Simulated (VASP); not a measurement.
OSZICAR of a VASP run on Ga$_{26}$As$_{28}$:

File OSZICAR:
```
       N       E                     dE             d eps       ncg     rms          rms(c)
DAV:   1     0.130014676722E+04    0.13001E+04   -0.78354E+04   544   0.112E+03
DAV:   2    -0.651281399535E+02   -0.13653E+04   -0.13062E+04   712   0.203E+02
DAV:   3    -0.212185704381E+03   -0.14706E+03   -0.14404E+03   624   0.703E+01
DAV:   4    -0.217557350667E+03   -0.53716E+01   -0.52782E+01   672   0.134E+01
DAV:   5    -0.217692255261E+03   -0.13490E+00   -0.13413E+00   696   0.204E+00    0.196E+01
RMM:   6    -0.212963196235E+03    0.47291E+01   -0.75033E+00   544   0.406E+00    0.115E+01
RMM:   7    -0.212314468938E+03    0.64873E+00   -0.10231E+01   544   0.466E+00    0.293E+00
RMM:   8    -0.212224443631E+03    0.90025E-01   -0.10469E+00   544   0.211E+00    0.105E+00
RMM:   9    -0.212247172140E+03   -0.22729E-01   -0.13444E-01   559   0.690E-01    0.442E-01
RMM:  10    -0.212249420182E+03   -0.22480E-02   -0.31656E-02   567   0.271E-01    0.219E-01
RMM:  11    -0.212252294685E+03   -0.28745E-02   -0.69211E-03   559   0.167E-01    0.661E-02
RMM:  12    -0.212253049073E+03   -0.75439E-03   -0.21415E-03   566   0.899E-02    0.401E-02
RMM:  13    -0.212253053285E+03   -0.42117E-05   -0.34079E-04   569   0.366E-02    0.189E-02
RMM:  14    -0.212253105041E+03   -0.51756E-04   -0.20100E-04   567   0.259E-02    0.123E-02
RMM:  15    -0.212253106038E+03   -0.99687E-06   -0.34610E-05   377   0.114E-02
   1 F= -.21225311E+03 E0= -.21223403E+03  d E =-.212253E+03  mag=     1.0000
       N       E                     dE             d eps       ncg     rms          rms(c)
DAV:   1    -0.212346567856E+03   -0.93463E-01   -0.31210E+00   608   0.320E+00    0.554E-01
RMM:   2    -0.212365464258E+03   -0.18896E-01   -0.22881E-01   544   0.786E-01    0.207E-01
RMM:   3    -0.212369173169E+03   -0.37089E-02   -0.38571E-02   579   0.325E-01    0.157E-01
RMM:   4    -0.212369130910E+03    0.42258E-04   -0.47088E-03   558   0.127E-01    0.661E-02
RMM:   5    -0.212369212277E+03   -0.81367E-04   -0.12239E-03   572   0.607E-02    0.244E-02
RMM:   6    -0.212369227839E+03   -0.15562E-04   -0.25457E-04   550   0.259E-02    0.148E-02
RMM:   7    -0.212369233415E+03   -0.55755E-05   -0.51941E-05   397   0.122E-02
   2 F= -.21236923E+03 E0= -.21235008E+03  d E =-.116127E+00  mag=     1.0000
       N       E                     dE             d eps       ncg     rms          rms(c)
DAV:   1    -0.212389621560E+03   -0.20394E-01   -0.25202E+00   608   0.287E+00    0.495E-01
RMM:   2    -0.212404596762E+03   -0.14975E-01   -0.18342E-01   544   0.711E-01    0.182E-01
RMM:   3    -0.212407655434E+03   -0.30587E-02   -0.31324E-02   578   0.294E-01    0.134E-01
RMM:   4    -0.212407640257E+03    0.15176E-04   -0.39597E-03   561   0.115E-01    0.576E-02
RMM:   5    -0.212407692700E+03   -0.52442E-04   -0.82590E-04   567   0.521E-02    0.201E-02
RMM:   6    -0.212407705254E+03   -0.12554E-04   -0.20928E-04   541   0.234E-02    0.136E-02
RMM:   7    -0.212407709698E+03   -0.44442E-05   -0.40041E-05   370   0.111E-02
   3 F= -.21240771E+03 E0= -.21238849E+03  d E =-.154604E+00  mag=     1.0000
       N       E                     dE             d eps       ncg     rms          rms(c)
DAV:   1    -0.212407974862E+03   -0.26961E-03   -0.42546E-02   632   0.376E-01    0.666E-02
RMM:   2    -0.212408229787E+03   -0.25492E-03   -0.31111E-03   544   0.927E-02    0.235E-02
RMM:   3    -0.212408284698E+03   -0.54911E-04   -0.54387E-04   565   0.387E-02    0.157E-02
RMM:   4    -0.212408285984E+03   -0.12861E-05   -0.77276E-05   419   0.156E-02
   4 F= -.21240829E+03 E0= -.21238906E+03  d E =-.155180E+00  mag=     1.0000
       N       E                     dE             d eps       ncg     rms          rms(c)
DAV:   1    -0.212424354888E+03   -0.16070E-01   -0.76035E-01   560   0.161E+00    0.282E-01
RMM:   2    -0.212428976254E+03   -0.46214E-02   -0.55981E-02   544   0.415E-01    0.107E-01
RMM:   3    -0.212429854777E+03   -0.87852E-03   -0.92064E-03   587   0.168E-01    0.720E-02
RMM:   4    -0.212429833130E+03    0.21647E-04   -0.11236E-03   557   0.640E-02    0.333E-02
RMM:   5    -0.212429849818E+03   -0.16688E-04   -0.28294E-04   554   0.318E-02    0.114E-02
RMM:   6    -0.212429851274E+03   -0.14565E-05   -0.79679E-05   457   0.149E-02
   5 F= -.21242985E+03 E0= -.21241062E+03  d E =-.215653E-01  mag=     1.0000
       N       E                     dE             d eps       ncg     rms          rms(c)
DAV:   1    -0.212431506766E+03   -0.16569E-02   -0.25924E-01   576   0.938E-01    0.163E-01
RMM:   2    -0.212433098390E+03   -0.15916E-02   -0.19050E-02   544   0.242E-01    0.630E-02
RMM:   3    -0.212433404583E+03   -0.30619E-03   -0.31559E-03   587   0.983E-02    0.413E-02
RMM:   4    -0.212433396206E+03    0.83768E-05   -0.37327E-04   554   0.376E-02    0.179E-02
RMM:   5    -0.212433404474E+03   -0.82676E-05   -0.10875E-04   503   0.193E-02    0.717E-03
RMM:   6    -0.212433405017E+03   -0.54321E-06   -0.28747E-05   370   0.881E-03
   6 F= -.21243341E+03 E0= -.21241417E+03  d E =-.251190E-01  mag=     1.0000
       N       E                     dE             d eps       ncg     rms          rms(c)
DAV:   1    -0.212434632370E+03   -0.12279E-02   -0.57353E-02   608   0.478E-01    0.848E-02
RMM:   2    -0.212434949083E+03   -0.31671E-03   -0.38552E-03   544   0.120E-01    0.280E-02
RMM:   3    -0.212435008920E+03   -0.59837E-04   -0.64654E-04   573   0.488E-02    0.176E-02
RMM:   4    -0.212435009272E+03   -0.35213E-06   -0.89033E-05   501   0.191E-02
   7 F= -.21243501E+03 E0= -.21241575E+03  d E =-.160426E-02  mag=     1.0000
       N       E                     dE             d eps       ncg     rms          rms(c)
DAV:   1    -0.212435114936E+03   -0.10602E-03   -0.12510E-02   608   0.223E-01    0.398E-02
RMM:   2    -0.212435187448E+03   -0.72511E-04   -0.87268E-04   544   0.573E-02    0.140E-02
RMM:   3    -0.212435203719E+03   -0.16272E-04   -0.16224E-04   516   0.239E-02    0.944E-03
RMM:   4    -0.212435204073E+03   -0.35351E-06   -0.19993E-05   352   0.917E-03
   8 F= -.21243520E+03 E0= -.21241594E+03  d E =-.179906E-02  mag=     1.0000
       N       E                     dE             d eps       ncg     rms          rms(c)
DAV:   1    -0.212435616576E+03   -0.41286E-03   -0.19271E-02   576   0.279E-01    0.423E-02
RMM:   2    -0.212435696263E+03   -0.79687E-04   -0.99211E-04   544   0.620E-02    0.157E-02
RMM:   3    -0.212435715146E+03   -0.18882E-04   -0.19934E-04   544   0.264E-02    0.108E-02
RMM:   4    -0.212435715867E+03   -0.72068E-06   -0.23347E-05   355   0.100E-02
   9 F= -.21243572E+03 E0= -.21241644E+03  d E =-.511794E-03  mag=     1.0000
       N       E                     dE             d eps       ncg     rms          rms(c)
DAV:   1    -0.212435800819E+03   -0.85673E-04   -0.12299E-02   592   0.223E-01    0.340E-02
RMM:   2    -0.212435853054E+03   -0.52235E-04   -0.64256E-04   544   0.501E-02    0.129E-02
RMM:   3    -0.212435865870E+03   -0.12816E-04   -0.13185E-04   496   0.215E-02    0.898E-03
RMM:   4    -0.212435866530E+03   -0.66008E-06   -0.15572E-05   336   0.816E-03
  10 F= -.21243587E+03 E0= -.21241659E+03  d E =-.662457E-03  mag=     1.0000
       N       E                     dE             d eps       ncg     rms          rms(c)
DAV:   1    -0.212436087858E+03   -0.22199E-03   -0.17982E-02   576   0.264E-01    0.421E-02
RMM:   2    -0.212436180537E+03   -0.92679E-04   -0.10678E-03   544   0.613E-02    0.141E-02
RMM:   3    -0.212436202313E+03   -0.21776E-04   -0.21432E-04   526   0.257E-02    0.100E-02
RMM:   4    -0.212436202406E+03   -0.93018E-07   -0.21810E-05   353   0.952E-03
  11 F= -.21243620E+03 E0= -.21241692E+03  d E =-.335876E-03  mag=     1.0000
```

Problem. Which electronic solver shows in the log?

Solution. It is blocked Davidson (ALGO = Normal, or the opening steps of other solvers) and then RMM-DIIS (ALGO = Fast or VeryFast). The INCAR had ALGO = Fast.

Problem. How was spin treated?

Solution. Collinear spin (ISPIN = 2): the summary line carries one mag value, 1.00 μB in the cell.

Problem. Can the final energy be trusted as converged?

Solution. The run converged. It stopped with EDIFF = 1E-5, NELM = 100, NSW = 60 and EDIFFG = -0.03 after 11 ionic steps (PBE GGA, plane waves, VASP's PBE PAW potentials (set 64)). The cell is charged, with a uniform compensating background. The supercell is sampled at Γ alone, which is coarse: total energies, pressure and levels can be off, energies of defects by several tenths of an eV. The run has a spin-polarised start.

The cell is a supercell of zincblende GaAs with an antisite defect: As_Ga, charge +1. The unpaired spin is spread over the host's As atoms, with almost none on the antisite itself: the hole sits in the host's valence band. This isn't the localised state known for As_Ga with charge +1, whose unpaired electron sits on the antisite and its neighbours, so the energy shouldn't be taken as that state's. The small cell, Γ-only sampling and PBE may all play a part. The total moment is imposed (NUPDOWN), so this need not be the lowest spin state.
